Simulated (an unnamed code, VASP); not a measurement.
# Cross-check of Al17In7Ga32N56 (GaN/AlInN (0001) stack, 7 of 24 barrier cations In) between VASP and the unnamed code

Aim: how closely do two programs agree when they are given the same cell, functional and k mesh? The structure shown is the start of the unnamed-code relaxation below; VASP solves that cell, so the two are compared at the walk's first step.

Method: plane waves, with VASP 6.6.1 beside it; PBE, in the unnamed code.

## (1) Starting point

The cell holds 112 atoms: 32 Ga, 56 N, 17 Al and 7 In. Its edges and angles: a = 6.440 Å, b = 6.440 Å, c = 35.960 Å, α = 90.0°, β = 90.0°, γ = 120.0°. It derives from GaN (wurtzite GaN). Wurtzite (0001) bilayers, 2 x 2 surface cells at the lattice constant of GaN (3.22 A): 8 of GaN and 6 of AlN with 7 of 24 Al given to In at random, periodic; (so at first; earlier steps may have moved the atoms), displaced by a Gaussian of 0.015 A. Lattice constants are starting values near those of PBE. The structure's axis is c.

## (2) the unnamed code: relaxation, PBE

The unnamed code runs on its default PAW (the set named soft_2) files.

The two programs are compared at the cell with which this relaxation starts, whose forces are those of its first step.

input.yaml

```yaml
crystal:
  lattice:
    - [6.44, 0.0, 0.0]
    - [-3.22, 5.5772, 0.0]
    - [0.0, 0.0, 35.96]
  atoms:
    - { symbol: Ga, position: [0.16963, 0.33169, 0.01758] }
    - { symbol: "N", position: [0.16533, 0.33566, 0.0719] }
    - { symbol: Ga, position: [0.00304, 0.99795, 0.09079] }
    - { symbol: "N", position: [0.00139, 0.00393, 0.14486] }
    - { symbol: Ga, position: [0.1654, 0.3323, 0.16399] }
    - { symbol: "N", position: [0.16387, 0.33287, 0.21821] }
    - { symbol: Ga, position: [0.00088, 0.00157, 0.23591] }
    - { symbol: "N", position: [0.00388, 0.00242, 0.29164] }
    - { symbol: Ga, position: [0.16785, 0.33149, 0.30918] }
    - { symbol: "N", position: [0.16413, 0.33261, 0.36451] }
    - { symbol: Ga, position: [0.99786, 0.99893, 0.3818] }
    - { symbol: "N", position: [0.99713, 0.99819, 0.43715] }
    - { symbol: Ga, position: [0.16438, 0.33396, 0.45564] }
    - { symbol: "N", position: [0.16814, 0.33282, 0.50964] }
    - { symbol: Ga, position: [0.00054, 0.00455, 0.52783] }
    - { symbol: "N", position: [0.99877, 0.00051, 0.58375] }
    - { symbol: Al, position: [0.16778, 0.33499, 0.59912] }
    - { symbol: "N", position: [0.16431, 0.33026, 0.65225] }
    - { symbol: Al, position: [0.0003, 0.00158, 0.66887] }
    - { symbol: "N", position: [0.00255, 0.00077, 0.72228] }
    - { symbol: Al, position: [0.16659, 0.3367, 0.73826] }
    - { symbol: "N", position: [0.16663, 0.33465, 0.7914] }
    - { symbol: Al, position: [0.00468, 0.00409, 0.80848] }
    - { symbol: "N", position: [0.99481, 0.99612, 0.86075] }
    - { symbol: In, position: [0.16822, 0.33569, 0.87722] }
    - { symbol: "N", position: [0.16154, 0.33251, 0.93082] }
    - { symbol: Al, position: [0.00156, 0.00205, 0.94651] }
    - { symbol: "N", position: [0.99978, 0.0005, 0.00017] }
    - { symbol: Ga, position: [0.16729, 0.83365, 0.01752] }
    - { symbol: "N", position: [0.16771, 0.83366, 0.07333] }
    - { symbol: Ga, position: [0.00304, 0.5005, 0.0905] }
    - { symbol: "N", position: [0.99908, 0.50114, 0.14575] }
    - { symbol: Ga, position: [0.16592, 0.83345, 0.16326] }
    - { symbol: "N", position: [0.16769, 0.83213, 0.21909] }
    - { symbol: Ga, position: [0.00174, 0.5016, 0.23592] }
    - { symbol: "N", position: [0.00139, 0.50199, 0.29104] }
    - { symbol: Ga, position: [0.16609, 0.83342, 0.30866] }
    - { symbol: "N", position: [0.16854, 0.83561, 0.36394] }
    - { symbol: Ga, position: [0.99905, 0.49647, 0.38208] }
    - { symbol: "N", position: [0.99774, 0.50302, 0.43732] }
    - { symbol: Ga, position: [0.16557, 0.83125, 0.45548] }
    - { symbol: "N", position: [0.16875, 0.82834, 0.51053] }
    - { symbol: Ga, position: [0.00425, 0.50091, 0.52731] }
    - { symbol: "N", position: [0.00177, 0.49951, 0.58262] }
    - { symbol: In, position: [0.16454, 0.83481, 0.59933] }
    - { symbol: "N", position: [0.16591, 0.83473, 0.65191] }
    - { symbol: Al, position: [0.00193, 0.50013, 0.66844] }
    - { symbol: "N", position: [0.00093, 0.50234, 0.72223] }
    - { symbol: In, position: [0.16809, 0.8337, 0.73807] }
    - { symbol: "N", position: [0.16842, 0.83396, 0.79172] }
    - { symbol: In, position: [0.996, 0.49345, 0.808] }
    - { symbol: "N", position: [0.00569, 0.50119, 0.86091] }
    - { symbol: Al, position: [0.16619, 0.83301, 0.87709] }
    - { symbol: "N", position: [0.16336, 0.83194, 0.93006] }
    - { symbol: Al, position: [0.00018, 0.4992, 0.94681] }
    - { symbol: "N", position: [0.00092, 0.50265, 9.0e-05] }
    - { symbol: Ga, position: [0.66922, 0.32823, 0.01753] }
    - { symbol: "N", position: [0.67217, 0.34013, 0.07276] }
    - { symbol: Ga, position: [0.4998, 0.99939, 0.09121] }
    - { symbol: "N", position: [0.50025, 0.00183, 0.14558] }
    - { symbol: Ga, position: [0.66412, 0.33418, 0.16372] }
    - { symbol: "N", position: [0.66953, 0.33304, 0.21832] }
    - { symbol: Ga, position: [0.50163, 0.00065, 0.23649] }
    - { symbol: "N", position: [0.50139, 0.00312, 0.29159] }
    - { symbol: Ga, position: [0.6726, 0.33632, 0.30951] }
    - { symbol: "N", position: [0.66369, 0.33495, 0.36447] }
    - { symbol: Ga, position: [0.50329, 0.00281, 0.38192] }
    - { symbol: "N", position: [0.50116, 0.99849, 0.43797] }
    - { symbol: Ga, position: [0.6612, 0.3286, 0.45426] }
    - { symbol: "N", position: [0.66309, 0.33032, 0.51083] }
    - { symbol: Ga, position: [0.49743, 0.99639, 0.52827] }
    - { symbol: "N", position: [0.49697, 0.99667, 0.58324] }
    - { symbol: Al, position: [0.66753, 0.33216, 0.59959] }
    - { symbol: "N", position: [0.66914, 0.33768, 0.6526] }
    - { symbol: Al, position: [0.50378, 0.00029, 0.66801] }
    - { symbol: "N", position: [0.50497, 0.99853, 0.72183] }
    - { symbol: Al, position: [0.66476, 0.33279, 0.73814] }
    - { symbol: "N", position: [0.66803, 0.33511, 0.79218] }
    - { symbol: Al, position: [0.49806, 0.99668, 0.80707] }
    - { symbol: "N", position: [0.4962, 0.9955, 0.8613] }
    - { symbol: Al, position: [0.66509, 0.3325, 0.87708] }
    - { symbol: "N", position: [0.66226, 0.33102, 0.93076] }
    - { symbol: Al, position: [0.50084, 0.99881, 0.94736] }
    - { symbol: "N", position: [0.49649, 0.99907, 0.9999] }
    - { symbol: Ga, position: [0.66277, 0.83854, 0.01795] }
    - { symbol: "N", position: [0.66699, 0.83885, 0.0731] }
    - { symbol: Ga, position: [0.50018, 0.49837, 0.0907] }
    - { symbol: "N", position: [0.49752, 0.50214, 0.14556] }
    - { symbol: Ga, position: [0.6686, 0.83657, 0.16363] }
    - { symbol: "N", position: [0.66765, 0.83408, 0.21827] }
    - { symbol: Ga, position: [0.50402, 0.50415, 0.23669] }
    - { symbol: "N", position: [0.50088, 0.49764, 0.29107] }
    - { symbol: Ga, position: [0.66497, 0.83665, 0.30913] }
    - { symbol: "N", position: [0.66888, 0.83123, 0.36411] }
    - { symbol: Ga, position: [0.50146, 0.50248, 0.38212] }
    - { symbol: "N", position: [0.50051, 0.50004, 0.43723] }
    - { symbol: Ga, position: [0.66418, 0.83355, 0.45487] }
    - { symbol: "N", position: [0.6672, 0.83466, 0.50973] }
    - { symbol: Ga, position: [0.4994, 0.4992, 0.52798] }
    - { symbol: "N", position: [0.50054, 0.49743, 0.58311] }
    - { symbol: Al, position: [0.6695, 0.82938, 0.59865] }
    - { symbol: "N", position: [0.66424, 0.83258, 0.65307] }
    - { symbol: Al, position: [0.4991, 0.49813, 0.66878] }
    - { symbol: "N", position: [0.50011, 0.50302, 0.72204] }
    - { symbol: In, position: [0.66901, 0.83155, 0.73931] }
    - { symbol: "N", position: [0.66947, 0.83509, 0.79141] }
    - { symbol: In, position: [0.49714, 0.49767, 0.80751] }
    - { symbol: "N", position: [0.49852, 0.50076, 0.86061] }
    - { symbol: Al, position: [0.6694, 0.8359, 0.87679] }
    - { symbol: "N", position: [0.66912, 0.83269, 0.93096] }
    - { symbol: In, position: [0.50253, 0.50302, 0.94619] }
    - { symbol: "N", position: [0.5017, 0.5039, 0.99974] }
kpoints:
  mp_grid: { grid: [3, 3, 1] }
hamiltonian:
  xc: pbe
scf:
  occupations: { method: fermi_dirac, width: 0.025 }
output:
  forces: true
relax:
  f_tol: 0.04
  max_steps: 150
  cell: { fix: [a, b, alpha, beta, gamma] }
```

The run is started by

```console
$ dft run input.yaml --threads 6 --pin off --max-ram 76800MiB --backend cuda --events-out ev --progress --plain --runs-dir out
```

Numbers of over 12 decimals in the logs are rounded to 6 here.

Log:

```text
Engine: dft, x86_64-unknown-linux-gnu
Pseudopotentials: kind: paw
Pseudopotential: Ga, paw, valence charge 13, recommended cutoff 420 eV (normal), Ga.paw
Pseudopotential: N, paw, valence charge 5, recommended cutoff 420 eV (normal), N.paw
Pseudopotential: Al, paw, valence charge 3, recommended cutoff 420 eV (normal), Al.paw
Pseudopotential: In, paw, valence charge 13, recommended cutoff 420 eV (normal), In.paw
Functional definition: PBE
  parameter kappa = 0.804
  parameter beta = 0.066725
  exchange = pbe_x(kappa = kappa, mu = beta*pi^2/3)
  correlation = pbe_c(beta = beta)
device memory: the entry about to start is reckoned to put 26.8 GiB on a device that reports 78.6 GiB free
GPU FFT provider: cuFFT
GPU libraries: cuBLAS 13.8.2, cuFFT 12.4.0, cuSOLVER 12.3.4
Crystal: 112 atoms, lattice volume = 1291.581 Å³
Basis set: ecut = 420 eV, 25309 PW (Γ), exchange–correlation on 90×90×486 points (8 copies of the dense FFT grid, shifted against one another)
Bands: 531, of which v1, the nominal top of the filled ones, is band 419 counted from 1 (418 counted from 0)
Symmetry: 1 space group operations
Space group: P1 (ITA 1), of the structure as read, at distance tolerance 1.1e-4 Å
k-points: 5 of 9 (time reversal used)
Non-local potential: Ga, projectors of the file, l = 0: 2, l = 1: 2, l = 2: 3, l = 3: 1
Non-local potential: N, projectors of the file, l = 0: 2, l = 1: 2, l = 2: 1
Non-local potential: Al, projectors of the file, l = 0: 2, l = 1: 2, l = 2: 1
Non-local potential: In, projectors of the file, l = 0: 2, l = 1: 2, l = 2: 2, l = 3: 2
PAW form: soft (Blöchl's): semilocal exchange-correlation on the pseudo side does not see the compensation charge
PAW one-centre angular grid: Ga, 590 points (default); XC on 64 Gauss nodes
PAW one-centre angular grid: N, 110 points (default); XC on 64 Gauss nodes
PAW one-centre angular grid: Al, 110 points (default); XC on 64 Gauss nodes
PAW one-centre angular grid: In, 590 points (default); XC on 64 Gauss nodes
Initial density: superposition of atomic densities (neutral atoms: chi_scale 0, normalization atom), corrected by the library's trained network
Initial wavefunctions: pseudopotential atomic-orbital guess
GPU buffer pool allocated for 492075 grid points (all kernels)
GPU transforms: local potential and band sums: pruned to the plane-wave sphere, on 45×45×243
Functional: x = pbe(κ = 0.804, μ = 0.219515), c = pbe(β = 0.066725)
SCF iter   1: F=—  HF=-190940.627513 eV  |F-HF|=—  |Δ(HF+E_count)|=         —  Δρ=1.66e-3  dr2=7.52e-2  ethr=1.77e-3  ⟨swp⟩=6.0  Hψ=10887  notcnv=0  defer=116
preconditioner: auto → Resta (q_TF=auto, 2.539 Å⁻¹)  ε∞=4.6  [insulator: Δε(μ)=1.743 eV  Ē_g=15.857 eV  σ=0.025 eV  W_gap=1.00  n_scr=382 (ndim 8)  ℏωp=29.9 eV  f_vac=0.001  D(μ)=0.00/eV (n_scr^D=0)  ε∞_Penn≈4.6]
SCF iter   2: F=—  HF=-190940.627747 eV  |F-HF|=—  |Δ(HF+E_count)|=   2.34e-4  Δρ=8.82e-4  dr2=3.34e-2  ethr=8.98e-6  ⟨swp⟩=2.0  Hψ=4738  notcnv=0  defer=492
SCF iter   3: F=—  HF=-190940.626010 eV  |F-HF|=—  |Δ(HF+E_count)|=   1.74e-3  Δρ=2.72e-4  dr2=7.74e-3  ethr=3.98e-6  ⟨swp⟩=2.0  Hψ=2912  notcnv=0  defer=492
SCF iter   4: F=—  HF=-190940.624047 eV  |F-HF|=—  |Δ(HF+E_count)|=   1.96e-3  Δρ=1.82e-4  dr2=3.14e-3  ethr=9.24e-7  ⟨swp⟩=2.0  Hψ=3996  notcnv=0  defer=492
SCF iter   5: F=—  HF=-190940.623493 eV  |F-HF|=—  |Δ(HF+E_count)|=   5.54e-4  Δρ=8.46e-5  dr2=1.30e-3  ethr=3.74e-7  ⟨swp⟩=2.0  Hψ=3996  notcnv=0  defer=492
SCF iter   6: F=—  HF=-190940.623304 eV  |F-HF|=—  |Δ(HF+E_count)|=   1.89e-4  Δρ=4.50e-5  dr2=3.24e-4  ethr=1.55e-7  ⟨swp⟩=2.0  Hψ=2541  notcnv=0  defer=492
SCF iter   7: F=—  HF=-190940.623257 eV  |F-HF|=—  |Δ(HF+E_count)|=   4.66e-5  Δρ=2.39e-5  dr2=2.79e-5  ethr=3.87e-8  ⟨swp⟩=2.0  Hψ=2677  notcnv=0  defer=492
SCF iter   8: F=—  HF=-190940.624663 eV  |F-HF|=—  |Δ(HF+E_count)|=   1.41e-3  Δρ=1.21e-5  dr2=2.31e-6  ethr=3.33e-9  ⟨swp⟩=2.0  Hψ=4746  notcnv=0  defer=527
SCF iter   9: F=—  HF=-190940.624662 eV  |F-HF|=—  |Δ(HF+E_count)|=   2.14e-7  Δρ=5.71e-6  dr2=5.35e-7  ethr=2.76e-10  ⟨swp⟩=2.0  Hψ=4198  notcnv=0  defer=527
SCF iter  10: F=—  HF=-190940.624662 eV  |F-HF|=—  |Δ(HF+E_count)|=   1.95e-7  Δρ=2.08e-6  dr2=1.29e-7  ethr=6.38e-11  ⟨swp⟩=2.0  Hψ=4203  notcnv=0  defer=527
SCF iter  11: F=-190940.624662 eV  HF=-190940.624662 eV  |F-HF|=5.04e-8  |Δ(HF+E_count)|=   2.46e-8  Δρ=6.52e-7  dr2=5.48e-8  ethr=1.19e-11  ⟨swp⟩=3.2  Hψ=6955  notcnv=0
SCF 1 converged in 11 iterations: F = -190940.624662 eV  dr2 = 5.48e-8
  greatest PAW one-centre occupation: 0.995 electrons in one spin orbital (limit 2), on the Ga atom at site 0 (counted from 0), in its partial waves of l = 2
[...]
- { symbol: Ga, position: [-0.000364189, 0.000486605, 0.238026] }
    - { symbol: N, position: [-0.000427341, -0.000109416, 0.291667] }
    - { symbol: Ga, position: [0.166076, 0.333044, 0.309183] }
    - { symbol: N, position: [0.165803, 0.332406, 0.362830] }
    - { symbol: Ga, position: [0.999545, 0.998967, 0.380348] }
    - { symbol: N, position: [0.999482, 0.998265, 0.434039] }
    - { symbol: Ga, position: [0.166891, 0.332203, 0.451262] }
    - { symbol: N, position: [0.167693, 0.331989, 0.504749] }
    - { symbol: Ga, position: [-0.00300525, -1.3157966280377638e-5, 0.522501] }
    - { symbol: N, position: [0.985489, 0.010701, 0.575888] }
    - { symbol: Al, position: [0.164034, 0.330595, 0.593215] }
    - { symbol: N, position: [0.166145, 0.332400, 0.645483] }
    - { symbol: Al, position: [-0.00141617, 0.00160701, 0.662672] }
    - { symbol: N, position: [0.00982716, 0.025055, 0.713171] }
    - { symbol: Al, position: [0.165292, 0.328177, 0.733251] }
    - { symbol: N, position: [0.153705, 0.302797, 0.785651] }
    - { symbol: Al, position: [0.00262386, 0.000914059, 0.809019] }
    - { symbol: N, position: [0.992563, 0.980207, 0.861234] }
    - { symbol: In, position: [0.163287, 0.331161, 0.883558] }
    - { symbol: N, position: [0.144817, 0.325523, 0.940913] }
    - { symbol: Al, position: [0.000436989, 0.00219119, 0.953647] }
    - { symbol: N, position: [0.997783, -0.00138969, 0.00580801] }
    - { symbol: Ga, position: [0.167974, 0.836196, 0.023903] }
    - { symbol: N, position: [0.167518, 0.835536, 0.077798] }
    - { symbol: Ga, position: [0.000584886, 0.502167, 0.095829] }
    - { symbol: N, position: [1.000197, 0.501599, 0.149446] }
    - { symbol: Ga, position: [0.166371, 0.834280, 0.167101] }
    - { symbol: N, position: [0.166318, 0.833756, 0.220663] }
    - { symbol: Ga, position: [-0.000354779, 0.500270, 0.238034] }
    - { symbol: N, position: [-0.000432783, 0.499784, 0.291672] }
    - { symbol: Ga, position: [0.166262, 0.833127, 0.309131] }
    - { symbol: N, position: [0.166094, 0.832533, 0.362782] }
    - { symbol: Ga, position: [0.999569, 0.499477, 0.380368] }
    - { symbol: N, position: [0.999531, 0.499096, 0.434075] }
    - { symbol: Ga, position: [0.166009, 0.831990, 0.451901] }
    - { symbol: N, position: [0.165909, 0.831505, 0.506004] }
    - { symbol: Ga, position: [-0.00298945, 0.493647, 0.522249] }
    - { symbol: N, position: [-0.014654, 0.469974, 0.575406] }
    - { symbol: In, position: [0.164625, 0.828907, 0.593776] }
    - { symbol: N, position: [0.164432, 0.828091, 0.651960] }
    - { symbol: Al, position: [-0.00389709, 0.490842, 0.664005] }
    - { symbol: N, position: [-0.012277, 0.473304, 0.716286] }
    - { symbol: In, position: [0.170258, 0.837399, 0.734570] }
    - { symbol: N, position: [0.182535, 0.860022, 0.793480] }
    - { symbol: In, position: [0.996178, 0.494349, 0.808249] }
    - { symbol: N, position: [-0.010833, 0.517654, 0.866489] }
    - { symbol: Al, position: [0.169188, 0.840622, 0.881459] }
    - { symbol: N, position: [0.170203, 0.840246, 0.935232] }
    - { symbol: Al, position: [0.000432105, 0.505558, 0.953404] }
[...]
- { symbol: Ga, position: [0.668536, 0.332707, 0.025054] }
[...]
- { symbol: Ga, position: [0.499381, 1.001482, 0.096185] }
[...]
- { symbol: Ga, position: [0.666425, 0.334810, 0.166832] }
[...]
- { symbol: Ga, position: [0.499886, 0.000493202, 0.237996] }
[...]
- { symbol: Ga, position: [0.666320, 0.333023, 0.309175] }
[...]
- { symbol: Ga, position: [0.499103, -0.00102641, 0.380349] }
[...]
- { symbol: Ga, position: [0.665327, 0.332194, 0.451270] }
[...]
- { symbol: Ga, position: [0.503299, 0.999964, 0.522524] }
[...]
- { symbol: Al, position: [0.667324, 0.330745, 0.593204] }
[...]
- { symbol: Al, position: [0.504097, 0.00158175, 0.662455] }
[...]
- { symbol: Al, position: [0.664358, 0.327948, 0.732924] }
[...]
- { symbol: Al, position: [0.502459, 1.005485, 0.809794] }
[...]
- { symbol: Al, position: [0.671525, 0.334493, 0.882988] }
[...]
- { symbol: Al, position: [0.505281, 1.005379, 0.952007] }
[...]
- { symbol: Ga, position: [0.668378, 0.839941, 0.025358] }
[...]
- { symbol: Ga, position: [0.499354, 0.501204, 0.095125] }
[...]
- { symbol: Ga, position: [0.666401, 0.833806, 0.166811] }
[...]
- { symbol: Ga, position: [0.499719, 0.500421, 0.238060] }
[...]
- { symbol: Ga, position: [0.666321, 0.833294, 0.309168] }
[...]
- { symbol: Ga, position: [0.499440, 0.499189, 0.380132] }
[...]
- { symbol: Ga, position: [0.665501, 0.831009, 0.451297] }
    - { symbol: N, position: [0.664930, 0.829605, 0.504815] }
    - { symbol: Ga, position: [0.499135, 0.497973, 0.523199] }
    - { symbol: N, position: [0.499042, 0.497490, 0.577576] }
    - { symbol: Al, position: [0.666268, 0.831704, 0.593487] }
    - { symbol: N, position: [0.665217, 0.829098, 0.646004] }
    - { symbol: Al, position: [0.497675, 0.494459, 0.662452] }
    - { symbol: N, position: [0.487783, 0.474628, 0.715260] }
    - { symbol: In, position: [0.666783, 0.833793, 0.735995] }
    - { symbol: N, position: [0.678790, 0.858853, 0.794607] }
    - { symbol: In, position: [0.499568, 0.492480, 0.809600] }
    - { symbol: N, position: [0.529309, 0.515835, 0.868233] }
    - { symbol: Al, position: [0.675303, 0.845066, 0.880686] }
    - { symbol: N, position: [0.686804, 0.869182, 0.932939] }
    - { symbol: In, position: [0.512677, 0.512052, 0.953755] }
    - { symbol: N, position: [0.501378, 0.503144, 1.011585] }
```

Run time: 22 s. Hardware: 1 × NVIDIA H100 80GB HBM3 with 6 threads of AMD EPYC 7R13 (Zen 3), shared host; peak memory 1.5 GiB.

(Continued in part 2 of 2.)

[Lines on the potential files, build, host, timing and source positions are cut from VASP's logs without a mark.]

[Logs are printed without paths, hosts, clocks, repeated set-up lines and the standing remarks that a program may print on its own settings, such as how far it seeks lower states.]

[Hosts, paths, dates, database ids (printed as entryN), source tags and the programs' standing remarks are cut or masked in the printed files.]

[VASP runs that did not converge can be left out without a line of their own.]
